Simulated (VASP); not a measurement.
Output of a VASP run:

File OSZICAR:
```
       N       E                     dE             d eps       ncg     rms          rms(c)
DAV:   1     0.247558985055E+02    0.24756E+02   -0.35890E+03   568   0.805E+02
DAV:   2    -0.782320467371E+01   -0.32579E+02   -0.31554E+02   768   0.979E+01
DAV:   3    -0.891959340962E+01   -0.10964E+01   -0.10964E+01   696   0.262E+01
DAV:   4    -0.892317333028E+01   -0.35799E-02   -0.35799E-02   888   0.179E+00
DAV:   5    -0.892317506123E+01   -0.17310E-05   -0.17309E-05   672   0.337E-02    0.303E+00
DAV:   6    -0.862923798119E+01    0.29394E+00   -0.64658E-01   608   0.363E+00    0.187E+00
DAV:   7    -0.857801989690E+01    0.51218E-01   -0.22064E-01   744   0.220E+00    0.929E-01
DAV:   8    -0.857404724064E+01    0.39727E-02   -0.90374E-03   624   0.617E-01    0.217E-01
DAV:   9    -0.857396130705E+01    0.85934E-04   -0.23315E-04   728   0.939E-02    0.125E-01
DAV:  10    -0.857394592143E+01    0.15386E-04   -0.10559E-04   688   0.510E-02    0.225E-02
DAV:  11    -0.857394561790E+01    0.30353E-06   -0.14905E-06   744   0.902E-03    0.867E-03
DAV:  12    -0.857394556877E+01    0.49128E-07   -0.25973E-07   592   0.291E-03
   1 F= -.85739456E+01 E0= -.85739456E+01  d E =-.177776E-15
```

OUTCAR:
```
------------------------ aborting loop because EDIFF is reached ----------------------------------------
  FORCE on cell =-STRESS in cart. coord.  units (eV):
  Direction    XX          YY          ZZ          XY          YZ          ZX
  --------------------------------------------------------------------------------------
  Total       -0.9380833     -0.9380833     -0.9380833      0.0000000     -0.0000000      0.0000000
  in kB      -36.3452015    -36.3452015    -36.3452015      0.0000000     -0.0000000      0.0000000
  external PRESSURE =     -36.3452015 kB  Pullay stress =       0.0000000 kB
  volume of cell :       41.35
      direct lattice vectors                 reciprocal lattice vectors
     0.000000000  2.744679465  2.744679465    -0.182170635  0.182170635  0.182170635
     2.744679465  0.000000000  2.744679465     0.182170635 -0.182170635  0.182170635
     2.744679465  2.744679465  0.000000000     0.182170635  0.182170635 -0.182170635
 POSITION                                       TOTAL-FORCE (eV/Angst)
 -----------------------------------------------------------------------------------
      0.00000      0.00000      0.00000         0.000000      0.000000     -0.000000
      2.74468      2.74468      2.74468        -0.000000     -0.000000      0.000000
 -----------------------------------------------------------------------------------
    total drift:                               -0.000000     -0.000000      0.000000
  FREE ENERGIE OF THE ION-ELECTRON SYSTEM (eV)
  ---------------------------------------------------
  free  energy   TOTEN  =        -8.5739455688 eV

  energy  without entropy=       -8.5739455688  energy(sigma->0) =       -8.57394557
```
(Selected blocks of OUTCAR.)

POSCAR:
```
MgSe
1
    0.0000000000     2.7446794649     2.7446794649
    2.7446794649     0.0000000000     2.7446794649
    2.7446794649     2.7446794649     0.0000000000
Mg Se
1 1
Direct
  0.0000000000   0.0000000000   0.0000000000
  0.5000000000   0.5000000000   0.5000000000
```

Question: Write an INCAR and KPOINTS that could have produced this output.

Answer: One answer among several that fit: the input of the run itself, LDA (Ceperley-Alder, Perdew-Zunger), plane waves, VASP's LDA PAW potentials (set 64).

### INCAR
```
! general
SYSTEM =MgSe
PREC   =Accurate
ENCUT  =520
LREAL  =.FALSE.   ! projection in real space or not
LASPH  =.TRUE.   ! aspherical one-centre terms

! electronic loop
EDIFF  =1E-7
NELM   =100
ALGO   =Normal
LMAXMIX=4   ! l cut-off of mixed one-centre charges

! smearing
ISMEAR =0
SIGMA  =0.05   ! width (eV)

! ions
ISIF   =2

! output
LWAVE  =.FALSE.
LCHARG =.FALSE.
```

File KPOINTS:
```
Automatic mesh
0
Gamma
9 9 9
0 0 0
```

POTCAR, in this order: Mg Se (LDA.64 set). Program: vasp_std.

The compound is MgSe in the rock salt structure. This cell is one point of a volume scan, at 1.06 of the reference volume.
